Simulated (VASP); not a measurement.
Method: PBE GGA, VASP's PBE PAW potentials (set 64) (plane waves; VASP).

The input files of a VASP run:

### POSCAR
```
MoSe2
1.0
  1.6649040000  -2.8836990000   0.0000000000
  1.6649040000   2.8836990000   0.0000000000
  0.0000000000   0.0000000000  13.0864530000
Mo Se
2 4
Cartesian
  1.6649040000   0.9612349225   3.2716132500
  1.6649040000  -0.9612349225   9.8148397500
  1.6649040000   0.9612349225  11.5029921870
  1.6649040000  -0.9612349225   4.9597656870
  1.6649040000  -0.9612349225   1.5834608130
  1.6649040000   0.9612349225   8.1266873130
```

KPOINTS:
```
Automatic mesh
0
Gamma
5 5 1
0 0 0
```

### INCAR
```
# general
SYSTEM  = MoSe2
PREC    = Accurate
ENCUT   = 300   # plane-wave cut-off (eV)
LREAL   = .False.
LASPH   = .True.   # aspherical one-centre terms

# electronic loop
EDIFF   = 1E-6   # SCF stop (eV)
NELM    = 100   # most electronic steps
ALGO    = Normal   # blocked Davidson
LMAXMIX = 4   # l cut-off of mixed one-centre charges

# smearing
ISMEAR  = -1   # Fermi-Dirac
SIGMA   = 0.02   # width (eV)

# functional
GGA     = PE   # PBE

# ions
IBRION  = 2
NSW     = 50
ISIF    = 3   # ions, shape and volume
EDIFFG  = -0.01   # ionic stop

# output
LWAVE   = .False.
LCHARG  = .False.
```

POTCAR, in this order: Mo_sv Se (PBE.64 set). Program: vasp_std.

Output of the run:

**OSZICAR**
```
...
DAV:   8    -0.399435343758E+02   -0.48200E-05   -0.64759E-06   359   0.110E-02    0.528E-03
DAV:   9    -0.399435353145E+02   -0.93862E-06   -0.52592E-06   332   0.973E-03
   7 F= -.39943535E+02 E0= -.39943535E+02  d E =-.720917E-01
       N       E                     dE             d eps       ncg     rms          rms(c)
DAV:   1    -0.410074423942E+02   -0.10639E+01   -0.25436E+01   318   0.361E+01    0.746E+00
DAV:   2    -0.404530064390E+02    0.55444E+00   -0.13205E+01   366   0.181E+01    0.438E+00
DAV:   3    -0.399257912574E+02    0.52722E+00   -0.27129E+00   350   0.683E+00    0.128E+00
DAV:   4    -0.398904620508E+02    0.35329E-01   -0.24261E-01   310   0.237E+00    0.423E-01
DAV:   5    -0.398870942414E+02    0.33678E-02   -0.19300E-02   364   0.692E-01    0.244E-01
DAV:   6    -0.398875076190E+02   -0.41338E-03   -0.22775E-03   392   0.205E-01    0.998E-02
DAV:   7    -0.398874768620E+02    0.30757E-04   -0.73575E-04   408   0.106E-01    0.238E-02
DAV:   8    -0.398875120623E+02   -0.35200E-04   -0.40901E-05   321   0.299E-02    0.974E-03
DAV:   9    -0.398875250167E+02   -0.12954E-04   -0.10022E-05   305   0.132E-02    0.346E-03
DAV:  10    -0.398875274068E+02   -0.23901E-05   -0.29603E-06   298   0.664E-03    0.174E-03
DAV:  11    -0.398875274655E+02   -0.58735E-07   -0.33011E-07   205   0.276E-03
   8 F= -.39887527E+02 E0= -.39887527E+02  d E =0.560078E-01
       N       E                     dE             d eps       ncg     rms          rms(c)
DAV:   1    -0.405735559686E+02   -0.68603E+00   -0.15682E+01   325   0.283E+01    0.616E+00
DAV:   2    -0.401328508053E+02    0.44071E+00   -0.42292E+00   350   0.116E+01    0.271E+00
DAV:   3    -0.399761831214E+02    0.15667E+00   -0.12149E+00   365   0.440E+00    0.108E+00
DAV:   4    -0.399470111554E+02    0.29172E-01   -0.16906E-01   332   0.226E+00    0.369E-01
DAV:   5    -0.399473762397E+02   -0.36508E-03   -0.11717E-02   408   0.502E-01    0.357E-01
DAV:   6    -0.399472913506E+02    0.84889E-04   -0.40129E-03   402   0.292E-01    0.735E-02
DAV:   7    -0.399472065126E+02    0.84838E-04   -0.96770E-04   386   0.162E-01    0.204E-02
DAV:   8    -0.399472182584E+02   -0.11746E-04   -0.84592E-05   407   0.412E-02    0.173E-02
DAV:   9    -0.399472206450E+02   -0.23865E-05   -0.11700E-05   360   0.152E-02    0.250E-03
DAV:  10    -0.399472211518E+02   -0.50687E-06   -0.92284E-07   248   0.466E-03
   9 F= -.39947221E+02 E0= -.39947221E+02  d E =-.368584E-02
       N       E                     dE             d eps       ncg     rms          rms(c)
DAV:   1    -0.399957642812E+02   -0.48544E-01   -0.20510E+00   310   0.991E+00    0.180E+00
DAV:   2    -0.399553222226E+02    0.40442E-01   -0.10669E-01   317   0.205E+00    0.538E-01
DAV:   3    -0.399467144053E+02    0.86078E-02   -0.23627E-02   346   0.798E-01    0.259E-01
DAV:   4    -0.399463221485E+02    0.39226E-03   -0.52869E-03   386   0.394E-01    0.182E-01
DAV:   5    -0.399461037988E+02    0.21835E-03   -0.12395E-03   393   0.148E-01    0.726E-02
DAV:   6    -0.399461385549E+02   -0.34756E-04   -0.14950E-04   375   0.642E-02    0.159E-02
DAV:   7    -0.399461358035E+02    0.27514E-05   -0.18855E-05   305   0.178E-02    0.478E-03
DAV:   8    -0.399461373704E+02   -0.15669E-05   -0.19924E-06   287   0.588E-03    0.238E-03
DAV:   9    -0.399461372549E+02    0.11543E-06   -0.30177E-07   183   0.315E-03
  10 F= -.39946137E+02 E0= -.39946137E+02  d E =0.108390E-02
       N       E                     dE             d eps       ncg     rms          rms(c)
DAV:   1    -0.399654215064E+02   -0.19284E-01   -0.70384E-01   310   0.582E+00    0.103E+00
DAV:   2    -0.399515620885E+02    0.13859E-01   -0.38597E-02   310   0.122E+00    0.313E-01
DAV:   3    -0.399485833220E+02    0.29788E-02   -0.83549E-03   353   0.470E-01    0.147E-01
DAV:   4    -0.399484122206E+02    0.17110E-03   -0.18466E-03   379   0.235E-01    0.103E-01
DAV:   5    -0.399483096478E+02    0.10257E-03   -0.35969E-04   378   0.819E-02    0.430E-02
DAV:   6    -0.399482877591E+02    0.21889E-04   -0.50562E-05   382   0.361E-02    0.865E-03
DAV:   7    -0.399482888457E+02   -0.10866E-05   -0.60481E-06   298   0.101E-02    0.290E-03
DAV:   8    -0.399482886344E+02    0.21130E-06   -0.60447E-07   197   0.350E-03
  11 F= -.39948289E+02 E0= -.39948289E+02  d E =-.106748E-02
       N       E                     dE             d eps       ncg     rms          rms(c)
DAV:   1    -0.399482921217E+02   -0.32759E-05   -0.13982E-04   310   0.819E-02    0.148E-02
DAV:   2    -0.399482904021E+02    0.17196E-05   -0.75824E-06   317   0.169E-02    0.441E-03
DAV:   3    -0.399482896168E+02    0.78525E-06   -0.15512E-06   191   0.665E-03
  12 F= -.39948290E+02 E0= -.39948290E+02  d E =-.106847E-02
       N       E                     dE             d eps       ncg     rms          rms(c)
DAV:   1    -0.399500706546E+02   -0.17803E-02   -0.84730E-02   310   0.201E+00    0.358E-01
DAV:   2    -0.399484175851E+02    0.16531E-02   -0.46106E-03   317   0.421E-01    0.109E-01
DAV:   3    -0.399480545600E+02    0.36303E-03   -0.99373E-04   346   0.163E-01    0.513E-02
DAV:   4    -0.399480302301E+02    0.24330E-04   -0.21672E-04   386   0.804E-02    0.358E-02
DAV:   5    -0.399480132647E+02    0.16965E-04   -0.44793E-05   385   0.288E-02    0.147E-02
DAV:   6    -0.399480056322E+02    0.76325E-05   -0.60909E-06   334   0.128E-02    0.313E-03
DAV:   7    -0.399480060057E+02   -0.37350E-06   -0.75065E-07   197   0.450E-03
  13 F= -.39948006E+02 E0= -.39948006E+02  d E =-.784854E-03
       N       E                     dE             d eps       ncg     rms          rms(c)
DAV:   1    -0.399501757066E+02   -0.21701E-02   -0.78197E-02   310   0.193E+00    0.346E-01
DAV:   2    -0.399486156237E+02    0.15601E-02   -0.42190E-03   317   0.403E-01    0.104E-01
DAV:   3    -0.399482927587E+02    0.32287E-03   -0.90520E-04   346   0.156E-01    0.496E-02
DAV:   4    -0.399482833050E+02    0.94537E-05   -0.19784E-04   386   0.768E-02    0.346E-02
DAV:   5    -0.399482808147E+02    0.24903E-05   -0.41975E-05   386   0.280E-02    0.141E-02
DAV:   6    -0.399482880235E+02   -0.72088E-05   -0.55588E-06   306   0.123E-02    0.304E-03
DAV:   7    -0.399482876340E+02    0.38946E-06   -0.67990E-07   169   0.432E-03
  14 F= -.39948288E+02 E0= -.39948288E+02  d E =-.106648E-02
       N       E                     dE             d eps       ncg     rms          rms(c)
DAV:   1    -0.399493337077E+02   -0.10457E-02   -0.29413E-02   310   0.127E+00    0.303E-01
DAV:   2    -0.399485395200E+02    0.79419E-03   -0.95501E-03   357   0.540E-01    0.119E-01
DAV:   3    -0.399482109905E+02    0.32853E-03   -0.28435E-03   349   0.221E-01    0.602E-02
DAV:   4    -0.399481493089E+02    0.61682E-04   -0.31586E-04   348   0.979E-02    0.141E-02
DAV:   5    -0.399481505941E+02   -0.12852E-05   -0.39105E-05   394   0.299E-02    0.137E-02
DAV:   6    -0.399481521839E+02   -0.15899E-05   -0.64123E-06   361   0.129E-02    0.297E-03
DAV:   7    -0.399481522914E+02   -0.10749E-06   -0.10973E-06   197   0.599E-03
  15 F= -.39948152E+02 E0= -.39948152E+02  d E =0.135343E-03
       N       E                     dE             d eps       ncg     rms          rms(c)
DAV:   1    -0.399490103228E+02   -0.85814E-03   -0.17340E-02   310   0.976E-01    0.232E-01
DAV:   2    -0.399485595324E+02    0.45079E-03   -0.57366E-03   365   0.417E-01    0.921E-02
DAV:   3    -0.399483446211E+02    0.21491E-03   -0.17103E-03   349   0.171E-01    0.463E-02
DAV:   4    -0.399483059480E+02    0.38673E-04   -0.18525E-04   333   0.750E-02    0.109E-02
DAV:   5    -0.399483030363E+02    0.29117E-05   -0.25702E-05   394   0.235E-02    0.106E-02
DAV:   6    -0.399483014248E+02    0.16115E-05   -0.38101E-06   299   0.995E-03    0.227E-03
DAV:   7    -0.399483011673E+02    0.25750E-06   -0.62733E-07   162   0.459E-03
  16 F= -.39948301E+02 E0= -.39948301E+02  d E =-.135333E-04
```

File OUTCAR:
```
------------------------ aborting loop because EDIFF is reached ----------------------------------------
  FORCE on cell =-STRESS in cart. coord.  units (eV):
  Direction    XX          YY          ZZ          XY          YZ          ZX
  --------------------------------------------------------------------------------------
  Total       -0.0059065     -0.0059065      0.0159351      0.0000000      0.0000000     -0.0000000
  in kB       -0.0697267     -0.0697268      0.1881148      0.0000000      0.0000000     -0.0000000
  external PRESSURE =       0.0162204 kB  Pullay stress =       0.0000000 kB
  volume of cell :      135.72
      direct lattice vectors                 reciprocal lattice vectors
     1.661154520 -2.877204706  0.000000000     0.300995479 -0.173779780  0.000000000
     1.661154520  2.877204706  0.000000000     0.300995479  0.173779780  0.000000000
    -0.000000000  0.000000000 14.198121671    -0.000000000 -0.000000000  0.070431852
  FREE ENERGIE OF THE ION-ELECTRON SYSTEM (eV)
  ---------------------------------------------------
  free  energy   TOTEN  =       -39.9483011673 eV

  energy  without entropy=      -39.9483011673  energy(sigma->0) =      -39.94830117

 reached required accuracy - stopping structural energy minimisation
```
(Selected blocks of OUTCAR.)

**CONTCAR**
```
MoSe2
   1.00000000000000
     1.6611545204589071   -2.8772047060619266    0.0000000000000000
     1.6611545204589071    2.8772047060619266    0.0000000000000000
    -0.0000000000000000    0.0000000000000000   14.1981216705782867
  Mo              Se
     2     4
Direct
     0.3333330000000032    0.6666669999999968    0.2500000000000000
     0.6666669999999968    0.3333330000000032    0.7500000000000000
     0.3333330000000032    0.6666669999999968    0.8676371087194235
     0.6666669999999968    0.3333330000000032    0.3676371087194233
     0.6666669999999968    0.3333330000000032    0.1323628912805767
     0.3333330000000032    0.6666669999999968    0.6323628912805765
```

### OUTCAR
```
 val. band max:        4.9542990580   @ k =   0.0000   0.0000   0.0000

 cond. band min:       6.2167493157   @ k =   0.2000   0.2000   0.0000


 Fermi energy:         5.4611749568

 k-point     1 :       0.0000    0.0000    0.0000
  band No.  band energies     occupation
      1     -55.9837      2.00000
      2     -55.9837      2.00000
      3     -30.1474      2.00000
      4     -30.1457      2.00000
      5     -29.9890      2.00000
      6     -29.9889      2.00000
      7     -29.9888      2.00000
      8     -29.9888      2.00000
      9      -9.3592      2.00000
     10      -9.2762      2.00000
     11      -8.3861      2.00000
     12      -8.2569      2.00000
     13      -0.7894      2.00000
     14      -0.2893      2.00000
     15       2.3804      2.00000
     16       2.7022      2.00000
     17       2.7022      2.00000
     18       2.7061      2.00000
     19       2.7061      2.00000
     20       3.6718      2.00000
     21       3.6718      2.00000
     22       3.6834      2.00000
     23       3.6834      2.00000
     24       3.7646      2.00000
     25       4.2903      2.00000
     26       4.9543      2.00000
     27       7.6414      0.00000
     28       7.6414      0.00000
     29       7.6608      0.00000
     30       7.6608      0.00000
     31       7.8579      0.00000

 k-point     2 :       0.2000   -0.0000    0.0000
  band No.  band energies     occupation
      1     -55.9763      2.00000
      2     -55.9762      2.00000
      3     -30.1303      2.00000
      4     -30.1296      2.00000
      5     -30.0721      2.00000
      6     -30.0721      2.00000
      7     -30.0081      2.00000
      8     -30.0080      2.00000
      9      -8.8571      2.00000
     10      -8.7792      2.00000
     11      -8.1036      2.00000
     12      -7.9942      2.00000
     13      -0.2107      2.00000
     14       0.2623      2.00000
     15       1.5640      2.00000
     16       1.6027      2.00000
     17       1.6642      2.00000
...
```

At this cut-off the stress carries a Pulay error, which pulls relaxed volumes low. Energy and stress use the plane-wave basis of the starting cell.

The structure is a typed MoSe2 crystal. This run relaxes it. Symmetry was kept, so distortions that lower it aren't found. The k-mesh is coarse (spacing up to 0.44 per Å, 2π included), so the numbers may not be converged in it. The run is one of a series of settings (EDIFFG = -0.01, IBRION = 2, ISIF = 3, NSW = 50 against the base run), some of them coarse on purpose.
